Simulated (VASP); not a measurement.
Wanted: the native input for a VASP 6.6.1 run.

| Item | Value |
| --- | --- |
| Task | single point |
| Functional | PBE |
| Potentials or basis | VASP PAW PBE potentials, release 64 (Ru_pv, F) |
| Cutoff | 520 eV |
| k mesh | 7 × 7 × 7 |
| Occupations | gaussian, width 0.05 eV |
| Spin | collinear spin, ferromagnetic start |
| Starting moments | [1.0, 0.0, 0.0] μB |
| Fixed moment | 1 μB |
| Hubbard terms | Ru d U = 4 eV |
| Further INCAR settings | ALGO = Fast; EDIFF = 1e-06 |

The structure of RuF2 lies in POSCAR:

```
RuF2
1.0
    0.0000000000      2.4087449400      2.4087449400
    2.4087449400      0.0000000000      2.4087449400
    2.4087449400      2.4087449400      0.0000000000
Ru F
1 2
Direct
    0.0000000000      0.0000000000      0.0000000000
    0.2500000000      0.2500000000      0.2500000000
    0.7500000000      0.7500000000      0.7500000000
```

The cell comes from a database or a generator and needn't be the stable form of this composition.

These files were run (other wordings do the same):

INCAR

```
PREC     = Accurate       # precision mode
ENCUT    = 520            # plane-wave cutoff, eV
EDIFF    = 1E-6           # SCF threshold, eV
ISMEAR   = 0              # smearing method
SIGMA    = 0.05           # smearing width, eV
LREAL    = F              # projectors in reciprocal space
LASPH    = T              # aspherical terms in the spheres
NELM     = 80             # most SCF steps
ALGO     = Fast           # electronic algorithm
ISIF     = 2              # what is computed and relaxed
LWAVE    = F              # write WAVECAR
LCHARG   = T              # write CHGCAR
ISPIN    = 2              # spin polarisation
MAGMOM   = 1 0 0          # initial moments
LORBIT   = 11             # projections on sites
NUPDOWN  = 1              # fixed moment
LMAXMIX  = 4              # l up to which the mixer works
LDAU     = T              # DFT+U
LDAUTYPE = 2            
LDAUL    = 2 -1           # shell
LDAUU    = 4 0            # U, eV
LDAUJ    = 0 0          
LDAUPRINT= 1            
GGA      = PE             # functional
LELF     = T              # ELF
LVHAR    = T
```

KPOINTS

```
regular mesh
0
Gamma
  7 7 7
```

Potentials or basis: VASP PAW PBE potentials, release 64 (Ru_pv, F).

Launch:

```sh
$ cat potpaw_PBE.64/Ru_pv/POTCAR potpaw_PBE.64/F/POTCAR > POTCAR
$ mpirun -np 1 vasp_std > vasp.out
```

It gave:

```yaml
Pressure: 66.7 GPa
Net_moment: 1.00 μB per cell
Site_moments: Ru +0.96; F +0.01 μB
Valence_electrons_inside_the_program's_atomic_spheres: Ru 12.58; F 6.14
```

Caveat: the pressure on the cell as given is tens of GPa; the total moment is fixed, so each spin has its own Fermi level.

Wall time 48 s on 1 thread of Intel(R) Xeon(R) Platinum 8375C CPU @ 2.90GHz (Ice Lake) (shared host), peak memory 0.17 GiB.
